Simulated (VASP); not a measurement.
Calculation: PBE GGA with D3 dispersion (Becke-Johnson damping), VASP's PBE PAW potentials (set 64) (plane waves; VASP).

Input for VASP

INCAR:
```
! general
SYSTEM  = WSe2 slab of WSe2/Pt
PREC    = Normal
ENCUT   = 350
LREAL   = Auto
LASPH   = T
SYMPREC = 1E-4

! electronic loop
EDIFF   = 1E-5
NELM    = 100
NELMIN  = 4
ALGO    = Normal
LMAXMIX = 6

! smearing
ISMEAR  = 0
SIGMA   = 0.05

! functional
GGA     = PE
IVDW    = 12

! ions
IBRION  = 2
NSW     = 70
ISIF    = 2
EDIFFG  = -0.03

! output
LWAVE   = T
LCHARG  = F

! other
LDIPOL  = T
IDIPOL  = 3
DIPOL   = 0.5 0.5 0.5
```

KPOINTS:
```
Automatic mesh
0
Gamma
5 5 1
0 0 0
```

POSCAR:
```
WSe2 slab of WSe2/Pt
1
    5.6811260000     0.0000000000     0.0000000000
   -2.8405630000     4.9200000000     0.0000000000
    0.0000000000     0.0000000000    18.3436800000
W Se
3 6
Direct
  0.3333330000   0.0000000000   0.5000000000
  0.6666670000   0.6666670000   0.5000000000
  1.0000000000   0.3333330000   0.5000000000
  0.3333330000   0.3333330000   0.5911400000
  0.3333330000   0.3333330000   0.4088600000
  0.6666670000   0.0000000000   0.5911400000
  0.6666670000   0.0000000000   0.4088600000
  0.0000000000   0.6666670000   0.5911400000
  1.0000000000   0.6666670000   0.4088600000
```

POTCAR, in this order: W Se (PBE.64 set). Program: vasp_std.

Output

OSZICAR:
```
       N       E                     dE             d eps       ncg     rms          rms(c)
DAV:   1     0.362865853834E+03    0.36287E+03   -0.15792E+04   320   0.942E+02
DAV:   2    -0.180926977837E+02   -0.38096E+03   -0.37491E+03   480   0.217E+02
DAV:   3    -0.666340686168E+02   -0.48541E+02   -0.48378E+02   392   0.896E+01
DAV:   4    -0.679810410104E+02   -0.13470E+01   -0.13442E+01   440   0.174E+01
DAV:   5    -0.680259975191E+02   -0.44957E-01   -0.44927E-01   480   0.267E+00    0.397E+01
DAV:   6    -0.656493337290E+02    0.23767E+01   -0.15527E+01   480   0.148E+01    0.162E+01
DAV:   7    -0.652457399693E+02    0.40359E+00   -0.75062E+00   456   0.113E+01    0.918E+00
DAV:   8    -0.649670662318E+02    0.27867E+00   -0.11727E+00   464   0.497E+00    0.106E+00
DAV:   9    -0.649637332417E+02    0.33330E-02   -0.14212E-01   480   0.158E+00    0.381E-01
DAV:  10    -0.649594058136E+02    0.43274E-02   -0.20079E-02   440   0.598E-01    0.302E-01
DAV:  11    -0.649588975106E+02    0.50830E-03   -0.27279E-03   456   0.244E-01    0.959E-02
DAV:  12    -0.649581677008E+02    0.72981E-03   -0.33596E-03   424   0.218E-01    0.373E-02
DAV:  13    -0.649584029803E+02   -0.23528E-03   -0.40209E-04   416   0.825E-02    0.418E-02
DAV:  14    -0.649586546839E+02   -0.25170E-03   -0.79083E-05   400   0.361E-02    0.151E-02
DAV:  15    -0.649587244166E+02   -0.69733E-04   -0.17567E-05   312   0.128E-02    0.116E-02
DAV:  16    -0.649588397952E+02   -0.11538E-03   -0.40167E-05   328   0.206E-02    0.113E-02
DAV:  17    -0.649589137435E+02   -0.73948E-04   -0.66046E-06   280   0.101E-02    0.127E-02
DAV:  18    -0.649589904964E+02   -0.76753E-04   -0.34928E-06   280   0.568E-03    0.255E-03
DAV:  19    -0.649590420715E+02   -0.51575E-04   -0.35996E-06   288   0.584E-03    0.225E-03
DAV:  20    -0.649590685133E+02   -0.26442E-04   -0.30985E-06   280   0.486E-03    0.158E-03
DAV:  21    -0.649590705210E+02   -0.20077E-05   -0.44285E-07   272   0.303E-03
   1 F= -.68020298E+02 E0= -.68020298E+02  d E =-.680203E+02
       N       E                     dE             d eps       ncg     rms          rms(c)
DAV:   1    -0.649714488854E+02   -0.12380E-01   -0.61994E-01   328   0.335E+00    0.402E-01
DAV:   2    -0.649743493120E+02   -0.29004E-02   -0.37671E-02   400   0.902E-01    0.466E-01
DAV:   3    -0.649743289898E+02    0.20322E-04   -0.67490E-04   472   0.126E-01    0.395E-01
DAV:   4    -0.649742497391E+02    0.79251E-04   -0.51257E-04   464   0.100E-01    0.127E-01
DAV:   5    -0.649742404585E+02    0.92806E-05   -0.11513E-04   448   0.473E-02    0.335E-02
DAV:   6    -0.649742402168E+02    0.24164E-06   -0.22596E-05   320   0.221E-02
   2 F= -.68028241E+02 E0= -.68028241E+02  d E =-.794365E-02
       N       E                     dE             d eps       ncg     rms          rms(c)
DAV:   1    -0.649757652113E+02   -0.15248E-02   -0.27104E-02   320   0.700E-01    0.765E-02
DAV:   2    -0.649759024628E+02   -0.13725E-03   -0.17331E-03   400   0.190E-01    0.867E-02
DAV:   3    -0.649758981844E+02    0.42783E-05   -0.30059E-05   328   0.288E-02    0.751E-02
DAV:   4    -0.649758908113E+02    0.73732E-05   -0.15942E-05   256   0.193E-02
   3 F= -.68028415E+02 E0= -.68028415E+02  d E =-.811725E-02
```

OUTCAR:
```
------------------------ aborting loop because EDIFF is reached ----------------------------------------
 Edisp (eV)   -3.05252
  FORCE on cell =-STRESS in cart. coord.  units (eV):
  Direction    XX          YY          ZZ          XY          YZ          ZX
  --------------------------------------------------------------------------------------
  Total      -0.12096    -0.12096    -0.34017     0.00000     0.00000     0.00000
  in kB      -0.37797    -0.37797    -1.06298     0.00000     0.00000     0.00000
  external pressure =       -0.61 kB  Pullay stress =        0.00 kB
  volume of cell :      512.73
      direct lattice vectors                 reciprocal lattice vectors
     5.681126000  0.000000000  0.000000000     0.176021444  0.101626016  0.000000000
    -2.840563000  4.920000000  0.000000000     0.000000000  0.203252033  0.000000000
     0.000000000  0.000000000 18.343680000     0.000000000  0.000000000  0.054514688
 POSITION                                       TOTAL-FORCE (eV/Angst)
 -----------------------------------------------------------------------------------
      1.89371      0.00000      9.17184         0.000000      0.000000     -0.000000
      1.89371      3.28000      9.17184        -0.000000      0.000000     -0.000000
     -0.94685      1.64000      9.17184        -0.000000     -0.000000     -0.000000
      0.94685      1.64000     10.85656        -0.000000     -0.000000      0.001002
      0.94685      1.64000      7.48712         0.000000     -0.000000     -0.001002
      3.78742      0.00000     10.85656        -0.000000      0.000000      0.001002
      3.78742      0.00000      7.48712         0.000000      0.000000     -0.001002
     -1.89371      3.28000     10.85656        -0.000000      0.000000      0.001002
     -1.89371      3.28000      7.48712        -0.000000      0.000000     -0.001002
 -----------------------------------------------------------------------------------
    total drift:                                0.000019      0.000032     -0.000002
  FREE ENERGIE OF THE ION-ELECTRON SYSTEM (eV)
  ---------------------------------------------------
  free  energy   TOTEN  =       -68.0284148310 eV

  energy  without entropy=      -68.0284148310  energy(sigma->0) =      -68.02841483

 reached required accuracy - stopping structural energy minimisation
```
(Selected blocks of OUTCAR.)

**CONTCAR**
```
WSe2 slab of WSe2/Pt
   1.00000000000000
     5.6811259999999999    0.0000000000000000    0.0000000000000000
    -2.8405629999999999    4.9199999999999999    0.0000000000000000
     0.0000000000000000    0.0000000000000000   18.3436799999999991
  W               Se
     3     6
Direct
     0.3333330000000032    0.0000000000000000    0.5000000000000000
     0.6666669999999968    0.6666669999999968    0.5000000000000000
     0.0000000000000000    0.3333330000000032    0.5000000000000000
     0.3333330000000032    0.3333330000000032    0.5918420759773412
     0.3333330000000032    0.3333330000000032    0.4081579240226588
     0.6666669999999968    0.0000000000000000    0.5918420759773412
     0.6666669999999968    0.0000000000000000    0.4081579240226588
     0.0000000000000000    0.6666669999999968    0.5918420759773412
     0.0000000000000000    0.6666669999999968    0.4081579240226588
```

The cell is a thin slab with vacuum, built from WSe2 (2H layered).
